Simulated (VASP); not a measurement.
Input:

```xyz
1
Lattice="-1.8568 1.8568 1.8568 1.8568 -1.8568 1.8568 1.8568 1.8568 -1.8568" Properties=species:S:1:pos:R:3 pbc="T T T"
Rb     0.0000     0.0000     0.0000
```

Level of theory: LDA (Ceperley-Alder, Perdew-Zunger), VASP's LDA PAW potentials (set 64) (plane waves; VASP 6.6.1). Run with 500 eV cut-off, 14×14×14 Γ-centred mesh, first-order Methfessel-Paxton smearing of 0.10 eV, potentials Rb_sv.

Energy and stress use the plane-wave basis of the starting cell.

Q: The ions, cell shape and volume at an external pressure of 30.0 GPa are relaxed. Which structure does the run end with?

A: 
```xyz
1
Lattice="-1.7369 1.7369 1.7369 1.7369 -1.7369 1.7369 1.7369 1.7369 -1.7369" Properties=species:S:1:pos:R:3 pbc="T T T"
Rb     0.0000     0.0000     0.0000
```
Space group Im-3m (229), at a tolerance of 0.03 Å.

Q: How do energy and volume change from the first to the last step?

A: The energy (σ→0) changes by +694.0 meV/atom and the volume by -18.1 %, in 7 ionic steps.

The compound is Rb in the bcc structure. This run relaxes it under an external pressure of 30 GPa, from a cell that is already compressed. Real rubidium has left the bcc structure well below this pressure, so the bcc cell here is hypothetical. Symmetry was kept, so distortions that lower it aren't found.
